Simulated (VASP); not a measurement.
Here is the system:

```
VF4
1.0
    2.95255    -3.85635     0.00434
    2.95255     3.85635     0.00434
   -0.02772     0.00000     3.01952
V F
1 4
Direct
  0.00000   0.00000   0.00000
  0.77469   0.22531   0.00000
  0.22531   0.77469   0.00000
  0.20646   0.20646   0.50274
  0.79354   0.79354   0.49726
```

All values below come from PBEsol GGA, VASP's PBE PAW potentials (set 64) (plane waves; VASP 6.6.1). Numerical set-up: 520 eV cut-off, 5×5×8 Γ-centred mesh, tetrahedra with Blöchl corrections, potentials V_sv F.

The run has a spin-polarised start. Without a dispersion term in the relaxation, distances and binding between the weakly bound layers, chains or molecules are unreliable, and so is what depends on them. Other spin orders were not tried in this run.

Problem. Tabulate the total density of states (states/eV per cell) against energy (eV; zero at the valence-band maximum or, without a gap, the Fermi level).

Solution. 
(E (eV), DOS (states/eV)): (-9.93, 0.00); (-9.71, 0.00); (-9.60, 0.00); (-9.38, 0.00); (-9.27, 0.00); (-9.05, 0.00); (-8.83, 0.00); (-8.72, 0.00); (-8.50, 0.00); (-8.28, 0.00); (-8.17, 0.00); (-7.95, 0.00); (-7.84, 0.00); (-7.62, 0.00); (-7.39, 0.00); (-7.28, 0.00); (-7.06, 0.00); (-6.84, 0.08); (-6.73, 0.74); (-6.51, 3.99); (-6.40, 7.25); (-6.18, 7.91); (-5.96, 7.68); (-5.85, 7.98); (-5.63, 8.09); (-5.41, 5.24); (-5.30, 3.51); (-5.08, 4.52); (-4.97, 4.96); (-4.75, 2.69); (-4.52, 1.77); (-4.41, 2.32); (-4.19, 7.70); (-4.08, 7.10); (-3.86, 9.95); (-3.64, 7.80); (-3.53, 7.70); (-3.31, 10.5); (-3.09, 5.76); (-2.98, 1.44); (-2.76, 0.00); (-2.65, 0.00); (-2.43, 0.00); (-2.21, 0.00); (-2.10, 0.00); (-1.87, 0.00); (-1.65, 0.00); (-1.54, 0.00); (-1.32, 0.00); (-1.21, 0.00); (-0.99, 0.00); (-0.77, 0.00); (-0.66, 0.00); (-0.44, 0.00); (-0.33, 0.15); (-0.11, 5.33); (0.11, 0.33); (0.22, 0.00); (0.44, 0.00); (0.66, 0.00); (0.77, 5.27); (1.00, 4.32); (1.11, 2.50); (1.33, 2.60); (1.55, 5.83); (1.66, 3.59); (1.88, 2.97); (2.10, 0.00); (2.21, 0.00); (2.43, 1.80); (2.54, 1.09); (2.76, 1.22); (2.98, 2.44); (3.09, 1.74); (3.31, 1.06); (3.53, 2.14); (3.64, 1.68); (3.87, 2.46); (3.98, 1.90); (4.20, 1.62)
Within 2 eV below the valence-band maximum the largest weight inside VASP's projection spheres is V d.

The structure comes from a computed database's VF4 entry (C2/m); how it stands against other phases isn't given here. It was relaxed first, which changed the volume by +6 %.
